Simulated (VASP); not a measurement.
Input for VASP

### POSCAR
```
NaHgF3
1
    4.1270753416     0.0000000000     0.0000000000
    0.0000000000     4.1270302319     0.0000000000
    0.0000000000     0.0000000000     4.1269825246
Na Hg F
1 1 3
Direct
  0.0000000000   0.0000000000   0.0000000000
  0.5000000000   0.5000000000   0.5000000000
  0.0000000000   0.5000000000   0.5000000000
  0.5000000000   0.5000000000   0.0000000000
  0.5000000000   0.0000000000   0.5000000000
```

**INCAR**
```
SYSTEM = NaHgF3
PREC = Accurate
ENCUT = 520
EDIFF = 1E-6
NELM = 100
ALGO = Normal
LREAL = .FALSE.
LASPH = .TRUE.
ISMEAR = 0
SIGMA = 0.05
GGA = PE
LMAXMIX = 6
LWAVE = .FALSE.
LCHARG = .FALSE.
ISIF = 2
```

**KPOINTS**
```
Automatic mesh
0
Gamma
4 4 4
0 0 0
```

POTCAR, in this order: Na_pv Hg F (PBE.64 set). Program: vasp_std.

Task: One choice in this input is risky. Which, and does it do harm here?

Result: The risk: the lattice vectors carry noise near SYMPREC. Here it hardly changes the result but costs symmetry: VASP finds 8 symmetry operations instead of 48, and so needs 27 irreducible k-points instead of 10. The run (PBE GGA, plane waves, VASP's PBE PAW potentials (set 64)) converges to nearly the same energy and pressure as with the exactly cubic cell.
### OSZICAR
```
       N       E                     dE             d eps       ncg     rms          rms(c)
DAV:   1     0.448589655193E+03    0.44859E+03   -0.22225E+04  1312   0.183E+03
DAV:   2     0.159878402750E+02   -0.43260E+03   -0.42079E+03  1512   0.513E+02
DAV:   3    -0.155597533850E+02   -0.31548E+02   -0.31439E+02  1552   0.145E+02
DAV:   4    -0.160539100322E+02   -0.49416E+00   -0.49386E+00  1440   0.193E+01
DAV:   5    -0.160628484850E+02   -0.89385E-02   -0.89383E-02  1472   0.240E+00    0.305E+01
DAV:   6    -0.136910320832E+02    0.23718E+01   -0.97907E+00  1600   0.300E+01    0.207E+01
DAV:   7    -0.136657272383E+02    0.25305E-01   -0.61505E-01  1296   0.930E+00    0.105E+01
DAV:   8    -0.136560429292E+02    0.96843E-02   -0.57664E-02  1520   0.367E+00    0.102E+00
DAV:   9    -0.136543267070E+02    0.17162E-02   -0.13660E-02  1752   0.134E+00    0.355E-01
DAV:  10    -0.136546635718E+02   -0.33686E-03   -0.14848E-03  1424   0.435E-01    0.136E-01
DAV:  11    -0.136546677422E+02   -0.41704E-05   -0.91296E-05  1640   0.991E-02    0.206E-02
DAV:  12    -0.136546648777E+02    0.28645E-05   -0.25279E-05  1464   0.585E-02    0.168E-02
DAV:  13    -0.136546649232E+02   -0.45504E-07   -0.23233E-06  1104   0.149E-02
   1 F= -.13654665E+02 E0= -.13653671E+02  d E =-.198837E-02
```

The structure was generated: NaHgF3 was put into the cubic-perovskite type (Pm-3m), which need not be its known phase. The cell was not relaxed at this level.
